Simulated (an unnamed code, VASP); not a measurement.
**Mo2SeS3 (2H-MoS2 under 2H-MoSSe, AB): VASP beside the unnamed code**

One calculation is typed for both programs; each brings its own data sets. How far apart do they land? Of the first pair: The structure shown is the start of the unnamed-code relaxation below; VASP solves that cell, so the two are compared at the walk's first step.

Program: the unnamed code. Level of theory: plane waves, with VASP 6.6.1 beside it; PBE with D3(BJ). Results are calculated unless marked as measured.

## Step 1: The structure

The cell holds 6 atoms: 3 S, 2 Mo and 1 Se. Cell: a = 3.215 Å, b = 3.215 Å, c = 43.211 Å, α = 90.0°, β = 90.0°, γ = 120.0°. Vacuum lies along c. The height across the vacuum is the one that the program set for its solve, not the one typed.

## Step 2: unnamed code: relaxation, PBE with D3(BJ)

The unnamed code runs on its default PAW (the set named soft_2) files.

The two programs are compared at the cell with which this relaxation starts, whose forces are those of its first step.

input.yaml

```yaml
crystal:
  lattice:
    - [3.215, 0.0, 0.0]
    - [-1.6075, 2.7842716732, 0.0]
    - [0.0, 0.0, 27.7056691162]
  atoms:
    - { symbol: S, position: [0.3333333333, 0.6666666667, 0.3248432645] }
    - { symbol: Mo, position: [0.0, 0.0, 0.38372287] }
    - { symbol: S, position: [0.3333333333, 0.6666666667, 0.4426024756] }
    - { symbol: Se, position: [0.6666666667, 0.3333333333, 0.5526882485] }
    - { symbol: Mo, position: [0.3333333333, 0.6666666667, 0.6179610076] }
    - { symbol: S, position: [0.6666666667, 0.3333333333, 0.6751567355] }
  periodic: [true, true, false]
kpoints:
  mp_grid: { grid: [12, 12, 1] }
hamiltonian:
  xc: pbe
  dispersion: d3bj
scf:
  occupations: { method: fermi_dirac, width: 0.05 }
  convergence: { dr2_threshold: 1.0e-09 }
relax:
  f_tol: 0.004
  max_steps: 90
  cell: {}
output:
  write_potential: true
  write_density: true
  volumetric_format: npy
```

Command:

```bash
dft run input.yaml --threads 4 --pin off --max-ram 6144MiB --backend cpu --events-out ev --progress --plain --runs-dir out
```

Numbers of over 12 decimals in the logs are rounded to 6 here.

Output:

```text
Warning: crystal.periodic: the lattice vector that does not repeat stood 0.000° off the slab's normal, 27.706 Å along it as the deck builds it. The run solves the slab on a vector along the normal, 43.211 Å long, with every atom where it was (on the deck's vector they left 18.00 Å outside them, and the widest stretch free of ions among them is 3.05 Å). A fractional position that the run reports is one of the run's ce [...]
Warning: relax.cell: scf.convergence.dr2_threshold = 1e-9 eV is looser than the 1.54514370954e-10 eV advised for a relaxation that steers and ends on the stress (1e-10 eV for each atom of the cell: 6, times the square of relax.cell.stress_2d_tol = 0.05 N/m over 19.7 Å (the atoms' height at the walk's start and 5 Å past either face), 2.537e-2 GPa, over a crystal's default 0.05). What an SCF threshold leaves in a stress goes as its square root, and in the free energy as the threshold itself, and one threshold admits the most on a small cell: [figures from the program's tests cut] Set scf.convergence.dr2_threshold to 1.54514370954e-10 eV or tighter. [rest of the remark cut]
crystal.periodic: the lattice vector that does not repeat stood 0.000° off the slab's normal, 27.706 Å along it as the deck builds it. The run solves the slab on a vector along the normal, 43.211 Å long, with every atom where it was (on the deck's vector they left 18.00 Å outside them, and the widest stretch free of ions among them is 3.05 Å). A fractional position that the run reports is one of the run's cell, which [...]
Engine: dft, aarch64-unknown-linux-gnu
Pseudopotentials: kind: paw
Pseudopotential: S, paw, valence charge 6, recommended cutoff 420 eV (normal), S.paw
Pseudopotential: Mo, paw, valence charge 14, recommended cutoff 420 eV (normal), Mo.paw
Pseudopotential: Se, paw, valence charge 16, recommended cutoff 420 eV (normal), Se.paw
Functional definition: PBE
  parameter kappa = 0.804
  parameter beta = 0.066725
  exchange = pbe_x(kappa = kappa, mu = beta*pi^2/3)
[...]
SCF 5 converged in 13 iterations: F = -18094.524002 eV  dr2 = 3.08e-10
relax step   5: F+E_penalty+E_count = -18094.52400191 eV  Δ(F+E_penalty+E_count) = -2.046e-3 eV  max|allowed force component| = 3.317e-2 eV/Å  Δτ_max = 0.0410 Å  P = +0.049 N/m  Ω = 379.468 Å³  energy of the carried Pulay correction = +2.304e-4 eV  fix = [c, alpha, beta]  reactions: c +0.000 N/m  (13 SCF iters, accepted)
[...]
relax step   6: F+E_penalty+E_count = -18094.52415631 eV  Δ(F+E_penalty+E_count) = -1.544e-4 eV  max|allowed force component| = 1.237e-3 eV/Å  Δτ_max = 0.0093 Å  P = +0.001 N/m  Ω = 379.469 Å³  energy of the carried Pulay correction = +2.304e-4 eV  fix = [c, alpha, beta]  reactions: c +0.000 N/m  (11 SCF iters, accepted)
[...]
relax step   7: F+E_penalty+E_count = -18094.52390557 eV  Δ(F+E_penalty+E_count) = +2.507e-4 eV  max|allowed force component| = 1.236e-3 eV/Å  Δτ_max = 0.0000 Å  P = +0.003 N/m  Ω = 379.469 Å³  fix = [c, alpha, beta]  reactions: c +0.000 N/m  stress off target by 3.01e-3 N/m on what of the cell is left free  SCF on the basis re-selected at this cell (its energy is not comparable with the rows above)  (5 SCF iters)
basis re-selected at this cell: Δ(F+E_penalty+E_count) = +2.507e-4 eV, ΔP = +0.002 N/m vs the last step (what re-selecting the basis moved, of the pressure what is left beyond the Pulay correction that the steps carried, after the strain that the cell walked since its last selection, with what the two solves' SCF thresholds leave and, on support functions, any second-order correction that the steps lacked; it is no m [...]
SCF converged after 5 iterations
Free energy (F): -18094.523906 eV
Harris-Foulkes:  -18094.523906 eV  (|F-HF|=1.13e-10)
Internal energy: -18094.523904 eV  (E = F + TS)
E sigma→0 (E₀):  -18094.523905 eV
Entropy (-TS):   -0.000002 eV (-0.000 meV/atom)
Fermi energy:    -5.091744 eV
--- Per-component energies (eV) ---
  E_band       = -1684.364324
  E_kinetic    = 1325.010481
  E_local      = -292873.505659  (includes V_loc(G=0)·N_el)
  E_nonlocal   = -225.250142
  E_hartree    = 145497.055396
  E_xc         = -764.729699
  E_vxc        = -821.574107  (∫ρ·V_xc dr)
  E_paw        = -10114.322210  (= ΣΔE_a)
  E_vpaw       = -83.153721  (= ΣTr[D̂ρ^β])
  E_aug_tail   = -0.000515  (compensation charges beyond the density's cutoff)
  E_ewald      = 139063.540031
  E_disp       = -2.321585  (pairwise vdW)
  E_smearing   = -0.000002  (= −TS)
  E_closure    = -0.000000  (closes the sum)
  Σ components = -18094.523906   (vs F -18094.523906, Δ=0.00e0)
--- Forces (eV/Å), atoms counted from 1 ---
  atom   1  S      0.00000000    -0.00000000     0.00049813
  atom   2  Mo    -0.00000000    -0.00000000     0.00083208
  atom   3  S      0.00000000    -0.00000000     0.00123623
  atom   4  Se     0.00000000    -0.00000000    -0.00067758
  atom   5  Mo    -0.00000000    -0.00000000    -0.00069836
  atom   6  S      0.00000000    -0.00000000    -0.00118860
  max |Σ_I F_I| component: 1.89e-6 eV/Å
--- 2D stress c σ (N/m, compression-positive) ---
        0.003013       0.000000       0.000000
        0.000000       0.003013      -0.000000
        0.000000      -0.000000       0.000000
  P = ½ c Tr σ = 0.0030 N/m
--- Band table (eV; the first three rows and the last of 19) ---
  k-point 0: bands = ["-67.1019", "-66.4491", "-53.1111", "-53.1111", "-53.0744", "-53.0744", "-53.0613", "-41.2411", "-41.0361", "-41.0361", "-40.6348", "-40.3741", "-40.3741", "-20.4255", "-20.0867", "-19.0676", "-18.7480", "-12.0680", "-11.2199", "-8.8930", "-8.8930", "-8.5580", "-8.0519", "-8.0519", "-7.7812", "-7.7812", "-7.1747", "-6.7579", "-6.7579", "-6.1267", "-5.5722", "-3.5036", "-3.5036", "-3.2384", "-3.2384", "-2.7287", "-2.7287", "-2.3952"]
  k-point 1: bands = ["-67.0994", "-66.4466", "-53.1111", "-53.1107", "-53.0745", "-53.0744", "-53.0611", "-41.2361", "-41.0616", "-41.0419", "-40.6296", "-40.3995", "-40.3799", "-20.3225", "-19.9825", "-19.0208", "-18.6979", "-11.9528", "-11.1000", "-9.1203", "-8.8060", "-8.7864", "-8.3037", "-7.9690", "-7.9436", "-7.9203", "-7.2286", "-6.9015", "-6.7047", "-6.1034", "-5.6949", "-3.6146", "-3.4644", "-3.3691", "-3.3134", "-2.9057", "-2.7873", "-2.6592"]
  k-point 2: bands = ["-67.0926", "-66.4399", "-53.1111", "-53.1095", "-53.0750", "-53.0746", "-53.0605", "-41.2224", "-41.1308", "-41.0577", "-40.6153", "-40.4681", "-40.3955", "-20.0288", "-19.6850", "-18.8890", "-18.5536", "-11.6580", "-10.7985", "-9.6426", "-9.3061", "-8.8950", "-8.4911", "-8.4058", "-8.3263", "-7.8285", "-7.3633", "-7.1367", "-6.7866", "-6.3344", "-6.0278", "-3.8939", "-3.6779", "-3.6333", "-3.2803", "-2.9908", "-2.9830", "-2.8457"]
  k-point 18: bands = ["-67.0599", "-66.4074", "-53.1076", "-53.1072", "-53.0764", "-53.0757", "-53.0577", "-41.3159", "-41.2723", "-41.1566", "-40.6508", "-40.6093", "-40.5467", "-18.2498", "-18.1400", "-17.8262", "-17.5906", "-11.6819", "-11.0884", "-10.8300", "-10.4994", "-10.3709", "-9.8374", "-9.8155", "-9.1623", "-9.1156", "-8.8146", "-8.2538", "-7.9586", "-6.2565", "-5.6840", "-4.6021", "-3.8936", "-3.2408", "-2.9769", "-2.7204", "-2.1608", "-1.4145"]
  the weakly bound empty levels are not read free of the cell's end (no_gap_told)
--- Relaxed structure (6 steps of the walk, 6 accepted, 1 SCFs on fresh bases) ---
  F+E_penalty+E_count = -18094.52390557 eV   max|allowed force component| = 1.236e-3 eV/Å   (the final SCF, on the basis selected at the relaxed cell)
  cell:  # Å, volume = 379.4694 Å³
    - [3.184375, 0.0, 0]
    - [-1.592188, 2.757750, 0]
    - [0, 0, 43.211338]
  atoms:
    - { symbol: S, position: [0.333333, 0.666667, 0.212912] }
    - { symbol: Mo, position: [-9.429790064807204e-18, -1.0279842820453713e-17, 0.248952] }
    - { symbol: S, position: [0.333333, 0.666667, 0.284915] }
    - { symbol: Se, position: [0.666667, 0.333333, 0.353157] }
    - { symbol: Mo, position: [0.333333, 0.666667, 0.392947] }
    - { symbol: S, position: [0.666667, 0.333333, 0.428678] }
```

Run time: 71 s. Hardware: 4 threads of Arm Neoverse V1, shared host.

The column dr2 measures how far the density is from self-consistency, as an energy; F and HF (Harris–Foulkes) agree once it is small.

## Step 3: VASP: single point, PBE with D3(BJ), start cell, pair 1

The same cell, functional, mesh and smearing now go to VASP, with its own data sets.

Lines of VASP's logs that name or quote its potential files are left out.

INCAR

```
SYSTEM = Mo2SeS3
PREC = Accurate
ENCUT = 400
EDIFF = 1E-06
NELM = 120
ISMEAR = -1
SIGMA = 0.05
LREAL = .FALSE.
ALGO = Normal
GGA = PE
IVDW = 12
NBANDS = 32
LASPH = .TRUE.
LORBIT = 11
LWAVE = .FALSE.
LCHARG = .FALSE.
ISIF = 2
LDIPOL = .TRUE.
IDIPOL = 3
DIPOL = 0.5 0.5 0.32
LVHAR = .TRUE.
GGA_COMPAT = .FALSE.
EFERMI = MIDGAP
NELMDL = -8
KPAR = 2
```

POSCAR

```
Mo2SeS3
1.0
    3.2150000000      0.0000000000      0.0000000000
   -1.6075000000      2.7842720000      0.0000000000
    0.0000000000      0.0000000000     43.2113380000
S Mo Se
3 2 1
Direct
    0.3333332735      0.6666665469      0.2082786698
    0.3333332735      0.6666665469      0.2837819556
    0.6666667265      0.3333334531      0.4328879842
    0.0000000000      0.0000000000      0.2460303127
    0.3333332735      0.6666665469      0.3962159885
    0.6666667265      0.3333334531      0.3543652826
```

KPOINTS

```
Automatic mesh
0
Gamma
12 12 1
0 0 0
```

Potentials, in the order of the species: S, Mo_sv and Se (PBE family, release 64).

Command:

```bash
mpirun -np 2 vasp_std
```

Output:

```text
[banner, memory and clock lines left out]
running    2 mpi-ranks, on    1 nodes
 distrk:  each k-point on    1 cores,    2 groups
 distr:  one band on    1 cores,    1 groups

 POSCAR found type information on POSCAR S MoSe
 POSCAR found :  3 types and       6 ions
 LDA part: xc-table for (Slater+PW92), standard interpolation
 POSCAR, INCAR and KPOINTS ok, starting setup
 FFT: planning ... GRIDC
 FFT: planning ... GRID_SOFT
 FFT: planning ... GRID
 WAVECAR not read
 entering main loop
       N       E                     dE             d eps       ncg     rms          rms(c)
DAV:   1     0.387077009474E+03    0.38708E+03   -0.23205E+04  1600   0.104E+03
DAV:   2    -0.110439368083E+02   -0.39812E+03   -0.39247E+03  1688   0.272E+02
DAV:   3    -0.445849354421E+02   -0.33541E+02   -0.33293E+02  1512   0.754E+01
DAV:   4    -0.454192553782E+02   -0.83432E+00   -0.82923E+00  1552   0.125E+01
DAV:   5    -0.454460773009E+02   -0.26822E-01   -0.26790E-01  1552   0.209E+00
DAV:   6    -0.454470782251E+02   -0.10009E-02   -0.10003E-02  1624   0.402E-01
DAV:   7    -0.454471332933E+02   -0.55068E-04   -0.55058E-04  1616   0.783E-02
DAV:   8    -0.454471352919E+02   -0.19986E-05   -0.19980E-05  1376   0.112E-02    0.277E+01
DAV:   9    -0.435946959989E+02    0.18524E+01   -0.22920E+01  1312   0.251E+01    0.117E+01
DAV:  10    -0.431332966885E+02    0.46140E+00   -0.14460E+01  1384   0.187E+01    0.757E+00
DAV:  11    -0.425019381171E+02    0.63136E+00   -0.27958E+00  1448   0.870E+00    0.273E+00
DAV:  12    -0.425186791986E+02   -0.16741E-01   -0.26201E-01  1624   0.269E+00    0.151E+00
DAV:  13    -0.424998989630E+02    0.18780E-01   -0.89281E-02  1408   0.172E+00    0.577E-01
DAV:  14    -0.424981218799E+02    0.17771E-02   -0.22260E-02  1544   0.698E-01    0.288E-01
[...]
DAV:  22    -0.424975069398E+02   -0.63894E-04   -0.32844E-06  1144   0.606E-03    0.323E-03
DAV:  23    -0.424975510013E+02   -0.44061E-04   -0.14485E-06  1064   0.436E-03    0.207E-03
DAV:  24    -0.424975817049E+02   -0.30704E-04   -0.68961E-07   952   0.273E-03    0.216E-03
DAV:  25    -0.424976071758E+02   -0.25471E-04   -0.78529E-07  1008   0.268E-03    0.110E-03
DAV:  26    -0.424976138949E+02   -0.67192E-05   -0.91801E-08   872   0.978E-04    0.519E-04
DAV:  27    -0.424976199869E+02   -0.60920E-05   -0.17023E-07   904   0.885E-04    0.349E-04
DAV:  28    -0.424976225195E+02   -0.25325E-05   -0.58007E-08   880   0.566E-04    0.267E-04
DAV:  29    -0.424976233653E+02   -0.84584E-06   -0.20479E-08   848   0.349E-04
   1 F= -.44708304E+02 E0= -.44708303E+02  d E =-.238277E-05
```

[end of part 1 of 2]

[Lines on the potential files, build, host, timing and source positions are cut from VASP's logs without a mark.]

[Logs are printed without paths, hosts, clocks, repeated set-up lines and the standing remarks that a program may print on its own settings, such as how far it seeks lower states.]

[Hosts, paths, dates, database ids (printed as entryN), source tags and the programs' standing remarks are cut or masked in the printed files.]

[VASP runs that did not converge can be left out without a line of their own.]
